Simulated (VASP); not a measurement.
Output of a VASP run:

### OSZICAR
```
       N       E                     dE             d eps       ncg     rms          rms(c)
DAV:   1     0.673038851286E+02    0.67304E+02   -0.67817E+03  1456   0.113E+03
DAV:   2    -0.472731839333E+01   -0.72031E+02   -0.68880E+02  1651   0.225E+02
DAV:   3    -0.859936219540E+01   -0.38720E+01   -0.38600E+01  1756   0.572E+01
DAV:   4    -0.863898946855E+01   -0.39627E-01   -0.39619E-01  1661   0.622E+00
DAV:   5    -0.863954270898E+01   -0.55324E-03   -0.55324E-03  1721   0.718E-01    0.792E+00
DAV:   6    -0.823817169240E+01    0.40137E+00   -0.95275E-01  2110   0.364E+01    0.599E+00
DAV:   7    -0.821101281346E+01    0.27159E-01   -0.32477E-01  1526   0.575E+00    0.277E+00
DAV:   8    -0.820498448145E+01    0.60283E-02   -0.55236E-03  1771   0.101E+00    0.682E-01
DAV:   9    -0.820438271468E+01    0.60177E-03   -0.10989E-03  1616   0.332E-01    0.107E-01
DAV:  10    -0.820440172208E+01   -0.19007E-04   -0.87491E-05  1611   0.108E-01    0.493E-02
DAV:  11    -0.820439846578E+01    0.32563E-05   -0.64771E-06  1959   0.707E-02    0.453E-03
DAV:  12    -0.820439856982E+01   -0.10405E-06   -0.14195E-06   862   0.105E-02
   1 F= -.82043986E+01 E0= -.82043986E+01  d E =-.210357E-48
```

File OUTCAR:
```
------------------------ aborting loop because EDIFF is reached ----------------------------------------
  FORCE on cell =-STRESS in cart. coord.  units (eV):
  Direction    XX          YY          ZZ          XY          YZ          ZX
  --------------------------------------------------------------------------------------
  Total       -0.0388055     -0.0388055     -0.0388055      0.0000000     -0.0000000     -0.0000000
  in kB       -1.6703713     -1.6703713     -1.6703713      0.0000000     -0.0000000     -0.0000000
  external PRESSURE =      -1.6703713 kB  Pullay stress =       0.0000000 kB
  volume of cell :       37.22
      direct lattice vectors                 reciprocal lattice vectors
     0.000000000  2.650047000  2.650047000    -0.188675899  0.188675899  0.188675899
     2.650047000  0.000000000  2.650047000     0.188675899 -0.188675899  0.188675899
     2.650047000  2.650047000  0.000000000     0.188675899  0.188675899 -0.188675899
  FREE ENERGIE OF THE ION-ELECTRON SYSTEM (eV)
  ---------------------------------------------------
  free  energy   TOTEN  =        -8.2043985698 eV

  energy  without entropy=       -8.2043985698  energy(sigma->0) =       -8.20439857
```
(Selected blocks of OUTCAR.)

POSCAR:
```
ZnS
1
    0.0000000000     2.6500470000     2.6500470000
    2.6500470000     0.0000000000     2.6500470000
    2.6500470000     2.6500470000     0.0000000000
Zn S
1 1
Direct
  0.0000000000   0.0000000000   0.0000000000
  0.2500000000   0.2500000000   0.2500000000
```

Reconstruct the remaining input files.

One answer among several that fit: the input of the run itself, LDA (Ceperley-Alder, Perdew-Zunger), plane waves, VASP's LDA PAW potentials (set 64).

### KPOINTS
```
kpoints
0
Gamma
  11 11 11
```

**INCAR**
```
# general
SYSTEM =ZnS
PREC   =Accurate
ENCUT  =300   # plane-wave cut-off (eV)
LREAL  =.FALSE.
LASPH  =.TRUE.

# electronic loop
EDIFF  =1E-6   # SCF stop (eV)
NELM   =100   # most electronic steps
ALGO   =Normal
LMAXMIX=4

# smearing
ISMEAR =0
SIGMA  =0.01

# ions
ISIF   =2   # forces and stress, cell fixed

# output
LWAVE  =.FALSE.
LCHARG =.FALSE.
```

POTCAR, in this order: Zn S (LDA.64 set). Program: vasp_std.

At this cut-off the stress carries a Pulay error, which pulls relaxed volumes low.

The structure comes from a computed database's ZnS entry; how it stands against other phases isn't given here. The cell was not relaxed at this level. The run is one of a series of settings (GGA removed, POTCAR Zn S (LDA.64 set) against the base run), some of them coarse on purpose.
